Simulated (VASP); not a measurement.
# GaFe3 (P1) in VASP: single point with PBE

Aim: the single point of GaFe3 with PBE.

All numbers are computed with VASP 6.6.1; they aren't measurements. Logs are shortened: lines on timing, memory, paths and dates and some standing lists are left out, and cuts for length are marked.

## 1. The cell of the first run

The typed cell holds 8 atoms: a = 7.490 Å, b = 3.744 Å, c = 3.733 Å, α = 90.36°, β = 90.35°, γ = 90.04°.

## 2. Single point, PBE

Contents of POSCAR:

```
GaFe3
1.0
    7.4903790000     -0.0025410000     -0.0231320000
   -0.0012700000      3.7437460000     -0.0116970000
   -0.0115660000     -0.0116970000      3.7329170000
Ga Fe
2 6
Direct
    0.9933830000      0.0070450000      0.9915920000
    0.5030540000      0.0187570000      0.9812210000
    0.9967610000      0.4992070000      0.5020210000
    0.5022500000      0.5025200000      0.4958150000
    0.2497300000      0.0110440000      0.5043370000
    0.7514750000      0.0040640000      0.4980050000
    0.2662910000      0.4868320000      0.0020220000
    0.7518670000      0.4831270000      0.0118370000
```

Contents of INCAR.step1:

```
PREC = Accurate ; ENCUT = 520
EDIFF = 1E-6 ; ISMEAR = -1
SIGMA = 0.1 ; LREAL = False
LASPH = True ; NELM = 100
ALGO = Normal ; ISIF = 2
LWAVE = False ; LCHARG = True
LMAXMIX = 4 ; GGA = PE
NBANDS = 47
```

Contents of KPOINTS.step1:

```
Automatic mesh
0
Gamma
  3 5 5
  0 0.5 0.5
```

Contents of INCAR.step2:

```
PREC = Accurate ; ENCUT = 520
EDIFF = 1E-6 ; ISMEAR = -5
SIGMA = 0.1 ; LREAL = False
LASPH = True ; NELM = 100
ALGO = Normal ; ISIF = 2
LWAVE = False ; LCHARG = False
LMAXMIX = 4 ; GGA = PE
LORBIT = 10 ; NBANDS = 47
NEDOS = 2001 ; ICHARG = 11
```

Contents of KPOINTS.step2:

```
regular mesh
0
Gamma
  5 8 8
```

Potentials or basis: VASP PAW PBE potentials, release 64 (Ga_d, Fe).

Started as:

```sh
$ cat potpaw_PBE.64/Ga_d/POTCAR potpaw_PBE.64/Fe/POTCAR > POTCAR
$ cp INCAR.step1 INCAR
$ cp KPOINTS.step1 KPOINTS
$ mpirun -np 1 vasp_std > vasp.out
$ cp INCAR.step2 INCAR
$ cp KPOINTS.step2 KPOINTS
$ mpirun -np 1 vasp_std > vasp.out
```

OUTCAR:

```text
PREC = Accurate
   ENCUT = 520
   EDIFF = 1E-6
   ISMEAR = -5
   LREAL = False
   LASPH = True
   NELM = 100
   ISIF = 2
   GGA = PE
   LORBIT = 10
   ICHARG = 11

 ion  position               nearest neighbor table
   1  0.993  0.007  0.992-   8 2.54   6 2.58   3 2.60   6 2.63   3 2.63   3 2.64   5 2.65   8 2.67
                             3 2.70   5 2.70   7 2.72   7 2.82
   2  0.503  0.019  0.981-   7 2.50   8 2.55   4 2.57   5 2.59   6 2.60   4 2.63   4 2.64   7 2.67
                             6 2.67   5 2.73   4 2.73   8 2.74
   3  0.997  0.499  0.502-   8 2.58   1 2.60   6 2.61   1 2.63   5 2.63   6 2.64   1 2.64   8 2.65
                             5 2.69   1 2.70   7 2.74   7 2.76
   4  0.502  0.503  0.496-   7 2.55   2 2.57   7 2.60   8 2.61   2 2.63   5 2.64   6 2.64   2 2.64
                             6 2.65   8 2.68   5 2.68   2 2.73
   5  0.250  0.011  0.504-   7 2.57   2 2.59   7 2.60   3 2.63   4 2.64   1 2.65   4 2.68   3 2.69
                             1 2.70   7 2.71   7 2.71   2 2.73
   6  0.751  0.004  0.498-   8 2.56   1 2.58   2 2.60   3 2.61   8 2.62   1 2.63   3 2.64   4 2.64
                             4 2.65   8 2.66   2 2.67   8 2.74
   7  0.266  0.487  0.002-   2 2.50   4 2.55   5 2.57   4 2.60   5 2.60   2 2.67   5 2.71   5 2.71
                             1 2.72   3 2.74   3 2.76   1 2.82
   8  0.752  0.483  0.012-   1 2.54   2 2.55   6 2.56   3 2.58   4 2.61   6 2.62   3 2.65   6 2.66
                             1 2.67   4 2.68   2 2.74   6 2.74

  LATTYP: Found a triclinic cell.
 ALAT       =     5.2702782459
 B/A-ratio  =     0.7103542382
 C/A-ratio  =     1.4212561083
 COS(alpha) =     0.0006688122
 COS(beta)  =     0.0048562703
 COS(gamma) =     0.7059225696

  Lattice vectors:

 A1 = (  -0.0128360000,   3.7320490000,   3.7212200000)
 A2 = (  -0.0012700000,   3.7437460000,  -0.0116970000)
 A3 = (  -7.4903790000,   0.0025410000,   0.0231320000)

Analysis of symmetry for initial positions (statically):
=====================================================================
 Subroutine PRICEL returns:
 Original cell was already a primitive cell.

 Routine SETGRP: Setting up the symmetry group for a
 triclinic supercell.

 Subroutine GETGRP returns: Found  1 space group operations
 (whereof  1 operations were pure point group operations)
 out of a pool of  2 trial point group operations.

The static configuration has the point symmetry C_1 .

Analysis of symmetry for dynamics (positions and initial velocities):
=====================================================================
 Subroutine PRICEL returns:
 Original cell was already a primitive cell.

 Routine SETGRP: Setting up the symmetry group for a
[... 141 lines left out ...]
  volume/ion in A,a.u.               =      13.08        88.30
  Fermi-wavevector in a.u.,A,eV,Ry     =   1.458373  2.755926 28.937590  2.126853
  Thomas-Fermi vector in A             =   2.575065
   LORBIT       =     10    0 simple, 1 ext, 2 COOP (PROOUT), +10 PAW based schemes
   GGA     = PE    functional components
   LHFCALC =     F    Hartree Fock is set to
   AEXX    =    0.0000 exact exchange contribution
   IVDW    =     0    specifies the selected vdW correction
   LEPSILON=     F    determine dielectric tensor
   LRPA    =     F    only Hartree local field effects (RPA)
 non-spin polarized calculation
 Fermi weights with tetrahedron method with Bloechl corrections
  energy-cutoff  :      520.00
  volume of cell :      104.68
 maximum number of plane-waves:      2842

 number of electron      74.0000015 magnetization

 Free energy of the ion-electron system (eV)
  ---------------------------------------------------
  ext. energy  EPLUGINS =         0.00000000
  ---------------------------------------------------
  free energy    TOTEN  =       -52.08930978 eV

  energy without entropy =      -52.08930978  energy(sigma->0) =      -52.08930978

 E-fermi :   5.5361     XC(G=0): -12.5158

 val. band max:        5.5576725803   @ k =   0.4000   0.1250  -0.0000
 cond. band min:       5.5157008259   @ k =   0.2000   0.5000   0.5000
 fundamental gap:     -0.0419717544
 Fermi energy:         5.5361214181

 k-point     1 :       0.0000    0.0000    0.0000
  band No.  band energies     occupation
      1      -8.8308      2.00000
      2      -8.8300      2.00000
      3      -8.8136      2.00000
      4      -8.8014      2.00000
      5      -8.7970      2.00000
      6      -8.7943      2.00000
[... 1189 lines left out ...]
     46       8.1128      0.00000
     47       8.2380      0.00000

 [... further k-points ...]

------------------------ aborting loop because EDIFF is reached ----------------------------------------

  FORCE on cell =-STRESS in cart. coord.  units (eV):
  Direction    XX          YY          ZZ          XY          YZ          ZX
  --------------------------------------------------------------------------------------
  -------------------------------------------------------------------------------------
  Total      -14.1890588    -13.8404664    -14.3456899     -0.3060693      0.0481112      0.1557040
  in kB     -217.1771493   -211.8416090   -219.5745395     -4.6846849      0.7363873      2.3831992
  external PRESSURE =    -216.1977659 kB  Pullay stress =       0.0000000 kB

 VOLUME and BASIS-vectors are now :
 -----------------------------------------------------------------------------
  energy-cutoff  :      520.00
  volume of cell :      104.68
      direct lattice vectors                 reciprocal lattice vectors
     7.490379000 -0.002541000 -0.023132000     0.133505887  0.000046582  0.000413798
    -0.001270000  3.743746000 -0.011697000     0.000093200  0.267114786  0.000837286
    -0.011566000 -0.011697000  3.732917000     0.000827596  0.000837286  0.267892205

 POSITION                                       TOTAL-FORCE (eV/Angst)
 -----------------------------------------------------------------------------------
      7.42934      0.01225      3.67847         0.509132     -0.306991      0.207943
      3.75669      0.05747      3.65096         0.104495     -0.669468      0.342138
      7.45968      1.86050      1.84511        -0.001904      0.107102     -0.151860
      3.75567      1.87423      1.83334        -0.133069      0.214901     -0.203098
      1.86473      0.03481      1.87674        -0.153890      0.140301     -0.108575
      5.62307      0.00748      1.84158        -0.048542      0.050636     -0.226358
      1.99398      1.82188     -0.00431        -0.346149      0.185039      0.016612
      5.63102      1.80666      0.02114         0.069929      0.278479      0.123197
 -----------------------------------------------------------------------------------
    total drift:                                0.001984     -0.008711     -0.003308

  FREE ENERGIE OF THE ION-ELECTRON SYSTEM (eV)
  ---------------------------------------------------
  free  energy   TOTEN  =       -52.0893097846 eV

  energy  without entropy=      -52.0893097846  energy(sigma->0) =      -52.08930978

 total charge

# of ion       s       p       d       tot
------------------------------------------
    1        0.849   0.829  10.006  11.684
    2        0.853   0.854  10.012  11.720
    3        0.402   0.400   6.276   7.077
    4        0.413   0.418   6.263   7.093
    5        0.402   0.396   6.270   7.068
    6        0.411   0.420   6.290   7.122
    7        0.405   0.402   6.268   7.075
    8        0.412   0.422   6.273   7.107
--------------------------------------------------
tot          4.148   4.141  57.657  65.946
```

Wall time 11 min (1 thread of Intel Xeon Platinum 8259CL at 2.50GHz (Skylake/Cascade Lake), shared host); peak memory 0.66 GiB.

Results:

```
Valence electrons inside the program's atomic spheres : Ga 11.68, 11.72; Fe 7.08, 7.09, 7.07, 7.12, 7.11 (each value once)
```

Caveat: the run has no spin polarisation. Spin polarisation is off, so any magnetic state and its effect on volume and gap are missing.
